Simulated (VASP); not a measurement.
Data:

```
CELL_PARAMETERS angstrom
      3.66248     0.00000     0.00000
      0.00000     3.66248     0.00000
      0.00000     0.00000     3.66248
ATOMIC_POSITIONS crystal
  Cu 0.00000 0.50000 0.50000
  Cu 0.50000 0.00000 0.50000
  Cu 0.50000 0.50000 0.00000
  Au 0.00000 0.00000 0.00000
```

These are TPSS meta-GGA, VASP's PBE PAW potentials (set 64) (plane waves; VASP) values and carry that method's errors. Numerical set-up: 520 eV cut-off, 8×8×8 Γ-centred mesh, first-order Methfessel-Paxton smearing of 0.10 eV, potentials Cu Au.

**Question.** Give the stress tensor in GPa (positive for a compressed cell).

**Answer.** 
```
11.73   0.00   0.00
 0.00  11.73   0.00
 0.00   0.00  11.73
```
The pressure is its mean diagonal, 11.73 GPa.

The compound is Cu3Au in the L1_2 structure. This cell is one point of a volume scan, at 0.94 of the reference volume.
